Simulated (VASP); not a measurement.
Level of theory: PBEsol GGA, VASP's PBE PAW potentials (set 64) (plane waves; VASP 6.6.1). For the alloy's cell: Numerical set-up: 520 eV cut-off, 7×7×13 Γ-centred mesh, tetrahedra with Blöchl corrections, potentials Zr_sv N C.

```json
[
 {"end member": "ZrC (rock salt)", "E (eV/atom)": "-10.2863", "V (Å³/atom)": "12.75", "gap (eV)": "0.00"},
 {"end member": "ZrN (rock salt)", "E (eV/atom)": "-10.7758", "V (Å³/atom)": "11.81", "gap (eV)": "0.00"}
]
```

An ordered cell with a fraction 0.75 of the second end member relaxes to

```
CELL_PARAMETERS angstrom
     -0.00173     4.58540     4.58648
      4.58540    -0.00173     4.58648
      2.29184     2.29184     0.00000
ATOMIC_POSITIONS crystal
  Zr 0.99860 0.99860 0.00280
  Zr 0.99823 0.50177 0.00000
  Zr 0.50177 0.99823 0.00000
  Zr 0.50140 0.50140 0.99720
  N  0.25000 0.25000 0.50000
  N  0.25000 0.75000 0.50000
  N  0.75000 0.25000 0.50000
  C  0.75000 0.75000 0.50000
```

**Question.** Estimate the mixing energy, the deviation from a linear volume and the gap.

**Answer.** Its energy is -10.6844 eV/atom, so the mixing energy is -31 meV/atom. The volume of 12.05 Å³/atom lies +0.1 % from the linear mean. The cell is without a gap at this level.
